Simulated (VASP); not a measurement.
Calculation: SCAN meta-GGA, VASP's PBE PAW potentials (set 64) (plane waves; VASP).

VASP ran on this input.

POSCAR:
```
TaC
1
    0.0000000000     2.2300000000     2.2300000000
    2.2300000000     0.0000000000     2.2300000000
    2.2300000000     2.2300000000     0.0000000000
Ta C
1 1
Direct
  0.0000000000   0.0000000000   0.0000000000
  0.5000000000   0.5000000000   0.5000000000
```

**KPOINTS**
```
Automatic mesh
0
Gamma
13 13 13
0 0 0
```

**INCAR**
```
SYSTEM=TaC
PREC=Accurate; ENCUT=520; LREAL=.False.
LASPH=.True.
EDIFF=1E-6; NELM=100; ALGO=Normal
LMAXMIX=6; LMIXTAU=.True.
ISMEAR=1; SIGMA=0.1
METAGGA=SCAN
IBRION=2; NSW=60; ISIF=3
EDIFFG=-0.01
LWAVE=.False.; LCHARG=.False.
```

POTCAR, in this order: Ta_pv C (PBE.64 set). Program: vasp_std.

The run wrote:

**OSZICAR**
```
       N       E                     dE             d eps       ncg     rms          rms(c)
DAV:   1     0.216853030752E+02    0.21685E+02   -0.84656E+03  1848   0.137E+03
DAV:   2    -0.820158134232E+02   -0.10370E+03   -0.99514E+02  2111   0.330E+02
DAV:   3    -0.851249854996E+02   -0.31092E+01   -0.30519E+01  2320   0.517E+01
DAV:   4    -0.851699853158E+02   -0.45000E-01   -0.44622E-01  2169   0.575E+00
DAV:   5    -0.851708217027E+02   -0.83639E-03   -0.83333E-03  2316   0.578E-01    0.263E+01
DAV:   6    -0.777732485239E+02    0.73976E+01   -0.14216E+01  2052   0.394E+01    0.987E+00
DAV:   7    -0.778708897958E+02   -0.97641E-01   -0.52072E-01  1953   0.824E+00    0.560E+00
DAV:   8    -0.770527604551E+02    0.81813E+00   -0.37733E-01  2109   0.745E+00    0.782E-01
DAV:   9    -0.778611988173E+02   -0.80844E+00   -0.48979E-01  2008   0.756E+00    0.688E-01
DAV:  10    -0.778765769724E+02   -0.15378E-01   -0.36944E-02  1965   0.255E+00    0.403E-01
DAV:  11    -0.778363338900E+02    0.40243E-01   -0.51425E-02  2078   0.227E+00    0.271E-01
DAV:  12    -0.778730195247E+02   -0.36686E-01   -0.12538E-02  1854   0.184E+00    0.129E-01
DAV:  13    -0.778732136896E+02   -0.19416E-03   -0.10822E-03  1955   0.545E-01    0.975E-02
DAV:  14    -0.778737650570E+02   -0.55137E-03   -0.82899E-04  2024   0.334E-01    0.483E-02
DAV:  15    -0.778738696625E+02   -0.10461E-03   -0.60832E-05  2010   0.107E-01    0.394E-02
DAV:  16    -0.778738463789E+02    0.23284E-04   -0.23253E-04  2113   0.136E-01    0.463E-03
DAV:  17    -0.778738563064E+02   -0.99275E-05   -0.27525E-05  1881   0.797E-02    0.276E-03
DAV:  18    -0.778738619450E+02   -0.56386E-05   -0.49193E-07  1080   0.113E-02    0.213E-03
DAV:  19    -0.778738632726E+02   -0.13276E-05   -0.77288E-07   957   0.110E-02    0.806E-04
DAV:  20    -0.778738635549E+02   -0.28226E-06   -0.12380E-07   960   0.457E-03
   1 F= -.77873864E+02 E0= -.77873733E+02  d E =-.778739E+02
       N       E                     dE             d eps       ncg     rms          rms(c)
DAV:   1    -0.779230838034E+02   -0.49221E-01   -0.21267E+00  1866   0.213E+01    0.293E+00
DAV:   2    -0.778728094555E+02    0.50274E-01   -0.84208E-02  1881   0.429E+00    0.112E+00
DAV:   3    -0.778630257782E+02    0.97837E-02   -0.38145E-02  1980   0.296E+00    0.216E-01
DAV:   4    -0.778530348897E+02    0.99909E-02   -0.37479E-02  1876   0.254E+00    0.194E-01
DAV:   5    -0.778630366647E+02   -0.10002E-01   -0.95851E-03  1879   0.131E+00    0.799E-02
DAV:   6    -0.778632210529E+02   -0.18439E-03   -0.21040E-03  2049   0.534E-01    0.466E-02
DAV:   7    -0.778634737806E+02   -0.25273E-03   -0.74358E-04  1878   0.352E-01    0.156E-02
DAV:   8    -0.778634628759E+02    0.10905E-04   -0.26691E-05  2094   0.669E-02    0.647E-03
DAV:   9    -0.778634745566E+02   -0.11681E-04   -0.13719E-05  1869   0.611E-02    0.522E-03
DAV:  10    -0.778634676762E+02    0.68804E-05   -0.49455E-06  1872   0.303E-02    0.200E-03
DAV:  11    -0.778634671693E+02    0.50689E-06   -0.17091E-06  1452   0.194E-02
   2 F= -.77863467E+02 E0= -.77863332E+02  d E =0.103964E-01
       N       E                     dE             d eps       ncg     rms          rms(c)
DAV:   1    -0.779049905522E+02   -0.41523E-01   -0.11017E+00  1869   0.156E+01    0.209E+00
DAV:   2    -0.778806545874E+02    0.24336E-01   -0.45265E-02  1881   0.311E+00    0.784E-01
DAV:   3    -0.778755608816E+02    0.50937E-02   -0.18325E-02  1987   0.205E+00    0.125E-01
DAV:   4    -0.778747669497E+02    0.79393E-03   -0.12047E-02  1864   0.161E+00    0.796E-02
DAV:   5    -0.778758144291E+02   -0.10475E-02   -0.31558E-03  1876   0.869E-01    0.601E-02
DAV:   6    -0.778758569208E+02   -0.42492E-04   -0.98040E-04  1915   0.377E-01    0.421E-02
DAV:   7    -0.778758700856E+02   -0.13165E-04   -0.58653E-04  1872   0.287E-01    0.828E-03
DAV:   8    -0.778758788665E+02   -0.87809E-05   -0.12549E-05  2294   0.423E-02    0.331E-03
DAV:   9    -0.778758741899E+02    0.46766E-05   -0.51812E-06  1869   0.363E-02    0.238E-03
DAV:  10    -0.778758763617E+02   -0.21718E-05   -0.13690E-06  1415   0.177E-02    0.106E-03
DAV:  11    -0.778758773748E+02   -0.10131E-05   -0.63098E-07   978   0.126E-02    0.806E-04
DAV:  12    -0.778758768643E+02    0.51051E-06   -0.31627E-08   945   0.193E-03
   3 F= -.77875877E+02 E0= -.77875745E+02  d E =-.201331E-02
```

### OUTCAR
```
------------------------ aborting loop because EDIFF is reached ----------------------------------------
  FORCE on cell =-STRESS in cart. coord.  units (eV):
  Direction    XX          YY          ZZ          XY          YZ          ZX
  --------------------------------------------------------------------------------------
  Total       -0.0064184     -0.0064184     -0.0064184      0.0000000      0.0000000      0.0000000
  in kB       -0.4678971     -0.4678971     -0.4678971      0.0000000      0.0000000      0.0000000
  external PRESSURE =      -0.4678971 kB  Pullay stress =       0.0000000 kB
  volume of cell :       21.98
      direct lattice vectors                 reciprocal lattice vectors
    -0.000000000  2.223235174  2.223235174    -0.224897485  0.224897485  0.224897485
     2.223235174  0.000000000  2.223235174     0.224897485 -0.224897485  0.224897485
     2.223235174  2.223235174  0.000000000     0.224897485  0.224897485 -0.224897485
 POSITION                                       TOTAL-FORCE (eV/Angst)
 -----------------------------------------------------------------------------------
      0.00000      0.00000      0.00000         0.000000     -0.000000     -0.000000
      2.22324      2.22324      2.22324        -0.000000      0.000000      0.000000
 -----------------------------------------------------------------------------------
    total drift:                                0.000000     -0.000000     -0.000000
  FREE ENERGIE OF THE ION-ELECTRON SYSTEM (eV)
  ---------------------------------------------------
  free  energy   TOTEN  =       -77.8758768643 eV

  energy  without entropy=      -77.8754804885  energy(sigma->0) =      -77.87574474

 reached required accuracy - stopping structural energy minimisation
```
(Selected blocks of OUTCAR.)

CONTCAR:
```
TaC
   1.00000000000000
    -0.0000000000000000    2.2232351738555058    2.2232351738555058
     2.2232351738555058    0.0000000000000000    2.2232351738555058
     2.2232351738555058    2.2232351738555058    0.0000000000000000
  Ta              C
     1     1
Direct
     0.0000000000000000    0.0000000000000000    0.0000000000000000
     0.5000000000000000    0.5000000000000000    0.5000000000000000
```

OUTCAR:
```
 val. band max:        8.3817508925   @ k =   0.3846   0.1538   0.0769

 cond. band min:       8.4879430979   @ k =  -0.2308   0.0769   0.0000


 Fermi energy:         8.3909191507

 k-point     1 :       0.0000    0.0000    0.0000
  band No.  band energies     occupation
      1     -27.2383      2.00000
      2     -27.2382      2.00000
      3     -27.2382      2.00000
      4      -7.4631      2.00000
      5       7.0013      2.00000
      6       7.0013      2.00000
      7       7.0014      2.00000
      8       7.8474      2.00000
      9       7.8474      2.00000
     10       7.8474      2.00000
     11       8.9756     -0.00000

 k-point     2 :       0.0769    0.0000    0.0000
  band No.  band energies     occupation
      1     -27.2879      2.00000
      2     -27.2430      2.00000
      3     -27.2429      2.00000
      4      -7.2850      2.00000
      5       6.1085      2.00000
      6       6.4953      2.00000
      7       6.4953      2.00000
      8       7.4798      2.00000
      9       7.4798      2.00000
     10       8.3638      1.44057
     11      10.1987     -0.00000

 k-point     3 :       0.1538    0.0000    0.0000
  band No.  band energies     occupation
      1     -27.4232      2.00000
      2     -27.2560      2.00000
      3     -27.2559      2.00000
      4      -6.7724      2.00000
      5       4.6885      2.00000
      6       5.2910      2.00000
      7       5.2910      2.00000
      8       7.8819      2.00000
      9       7.8819      2.00000
     10       8.8701     -0.00000
     11      12.0216      0.00000

 k-point     4 :       0.2308    0.0000    0.0000
  band No.  band energies     occupation
      1     -27.6084      2.00000
      2     -27.2743      2.00000
      3     -27.2741      2.00000
      4      -5.9845      2.00000
      5       3.1915      2.00000
      6       4.2274      2.00000
      7       4.2274      2.00000
      8       8.6183     -0.00599
      9       8.6183     -0.00598
...
```

Unless said otherwise, spin-orbit coupling is left out, though it shifts the bands of the heavy elements here.

The compound is TaC in the rock salt structure. This run relaxes it. Symmetry was kept, so distortions that lower it aren't found. The electron count is odd and the run is not spin-polarised, which forces a metal.
